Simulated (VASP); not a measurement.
Input of a VASP 6.6.1 run:

Contents of INCAR:

```
ALGO = Normal
EDIFF = 1E-6
ENCUT = 500
GGA = PE
GGA_COMPAT = False
ISIF = 2
ISMEAR = 0
LASPH = True
LCHARG = False
LMAXMIX = 6
LREAL = False
LWAVE = False
NBANDS = 35
NELM = 200
PREC = Accurate
SIGMA = 0.2
```

File KPOINTS:

```
k-points
0
Gamma
  6 6 2
```

File POSCAR:

```
Sm2Si
1.0
    4.0917777386      0.0048262780      0.0100825142
   -2.0416584477      3.5533980524     -0.0129430779
    0.0342556300     -0.0300576492     13.5321563334
Sm Si
4 2
Direct
    0.3326599560      0.6656521650      0.1206810375
    0.3323165175      0.6696623699      0.6194830912
    0.6673520784      0.3343543534      0.3793573606
    0.6676420661      0.3303221294      0.8804364985
    0.0001324733     -0.0021935275      0.0005381159
   -0.0001030913      0.0022025098      0.4995038962
```

Potentials or basis: VASP PAW PBE potentials, release 64 (Sm_3, Si), 4f in core.

The run is started by

```sh
$ cat potpaw_PBE.64/Sm_3/POTCAR potpaw_PBE.64/Si/POTCAR > POTCAR
$ mpirun -np 1 vasp_std > vasp.out
```

Question: Estimate the largest force.

Answer: 0.054 eV/Å.

Question: What does it give for the pressure?

Answer: 0.3 GPa.

Question: Estimate the band gap on the k mesh.

Answer: Zero (bands 26 and 27 overlap by 0.20 eV).

Stress tensor (GPa, compression positive):
```
 0.27 -0.01  0.00
-0.01  0.22  0.01
 0.00  0.01  0.46
```

Caveat: spin-orbit coupling is left out, which moves the levels of the heavy elements; the 4f electrons are frozen in the core, so they carry no moment and show no levels. Spin polarisation is off, so any magnetic state and its effect on volume and gap are missing.

The PBE single point behind this (6 atoms in its input) took 5.5 min on one MPI rank of Intel Xeon Platinum 8559C (Emerald Rapids). The host was shared with other jobs.
